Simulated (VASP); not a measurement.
Calculation: LDA (Ceperley-Alder, Perdew-Zunger) with spin-orbit coupling, VASP's LDA PAW potentials (set 64) (plane waves; VASP).

Input for VASP

**INCAR**
```
SYSTEM = Mg2Ge
PREC = Accurate; ENCUT = 400; LREAL = F
LASPH = T
EDIFF = 1E-6; NELM = 100; ALGO = Normal
LMAXMIX = 4
ISMEAR = 0; SIGMA = 0.05
GGA_COMPAT = F
MAGMOM = 9*0; LSORBIT = T
LWAVE = F; LCHARG = F
```

**POSCAR**
```
Mg2Ge
1
    0.0000000000     3.1341785091     3.1341785091
    3.1341785091     0.0000000000     3.1341785091
    3.1341785091     3.1341785091     0.0000000000
Mg Ge
2 1
Direct
  0.2500000000   0.2500000000   0.2500000000
  0.7500000000   0.7500000000   0.7500000000
  0.0000000000   0.0000000000   0.0000000000
```

File KPOINTS:
```
Automatic mesh
0
gamma
  6 6 6
0 0 0
```

**KPOINTS_OPT**
```
k-points along high-symmetry lines
8
Line-mode
Reciprocal
  0.000000   0.000000   0.000000 ! GAMMA
  0.500000   0.000000   0.500000 ! X

  0.500000   0.000000   0.500000 ! X
  0.625000   0.250000   0.625000 ! U

  0.375000   0.375000   0.750000 ! K
  0.000000   0.000000   0.000000 ! GAMMA

  0.000000   0.000000   0.000000 ! GAMMA
  0.500000   0.500000   0.500000 ! L

  0.500000   0.500000   0.500000 ! L
  0.500000   0.250000   0.750000 ! W

  0.500000   0.250000   0.750000 ! W
  0.500000   0.000000   0.500000 ! X
```

POTCAR, in this order: Mg Ge_d (LDA.64 set). Program: vasp_ncl.

The resulting files:

OSZICAR:
```
       N       E                     dE             d eps       ncg     rms          rms(c)
DAV:   1     0.110089947238E+03    0.11009E+03   -0.75262E+03   962   0.208E+03
DAV:   2     0.788460284329E+01   -0.10221E+03   -0.98945E+02   856   0.512E+02
DAV:   3    -0.976236617001E+01   -0.17647E+02   -0.17425E+02   988   0.137E+02
DAV:   4    -0.104543941977E+02   -0.69203E+00   -0.69126E+00  1020   0.308E+01
DAV:   5    -0.104676842171E+02   -0.13290E-01   -0.13289E-01   964   0.448E+00    0.349E+00
DAV:   6    -0.998540111154E+01    0.48228E+00   -0.63160E-01   998   0.462E+00    0.179E+00
DAV:   7    -0.988235149120E+01    0.10305E+00   -0.30866E-01   958   0.382E+00    0.547E-01
DAV:   8    -0.987956395215E+01    0.27875E-02   -0.20169E-02  1032   0.216E+00    0.317E-01
DAV:   9    -0.987926032389E+01    0.30363E-03   -0.61227E-04   948   0.307E-01    0.871E-02
DAV:  10    -0.987914748909E+01    0.11283E-03   -0.79796E-04  1048   0.490E-01    0.225E-02
DAV:  11    -0.987913575106E+01    0.11738E-04   -0.17481E-04   960   0.958E-02    0.105E-02
DAV:  12    -0.987913011844E+01    0.56326E-05   -0.16711E-05   842   0.265E-02    0.379E-03
DAV:  13    -0.987912986252E+01    0.25592E-06   -0.18461E-06   796   0.143E-02
   1 F= -.98791299E+01 E0= -.98788251E+01  d E =-.609541E-03  mag=    -0.0000    -0.0000    -0.0000
       N       E                     dE             ncg
       N       E                     dE             ncg
       N       E                     dE             ncg
```

File OUTCAR:
```
------------------------ aborting loop because EDIFF is reached ----------------------------------------
  FORCE on cell =-STRESS in cart. coord.  units (eV):
  Direction    XX          YY          ZZ          XY          YZ          ZX
  --------------------------------------------------------------------------------------
  Total       -0.0354016     -0.0354016     -0.0354016      0.0000000      0.0000000     -0.0000000
  in kB       -0.9211530     -0.9211530     -0.9211530      0.0000000      0.0000000     -0.0000000
  external PRESSURE =      -0.9211530 kB  Pullay stress =       0.0000000 kB
  volume of cell :       61.57
      direct lattice vectors                 reciprocal lattice vectors
     0.000000000  3.134178509  3.134178509    -0.159531437  0.159531437  0.159531437
     3.134178509  0.000000000  3.134178509     0.159531437 -0.159531437  0.159531437
     3.134178509  3.134178509  0.000000000     0.159531437  0.159531437 -0.159531437
  FREE ENERGIE OF THE ION-ELECTRON SYSTEM (eV)
  ---------------------------------------------------
  free  energy   TOTEN  =        -9.8791298625 eV

  energy  without entropy=       -9.8785203217  energy(sigma->0) =       -9.87882509

 Ion:    1  E_soc:     -0.0000696

 Ion:    2  E_soc:     -0.0000696

 Ion:    3  E_soc:     -0.0199541
```
(Selected blocks of OUTCAR.)

The compound is Mg2Ge in the antifluorite structure. It was relaxed first, which changed the volume by -6 %.
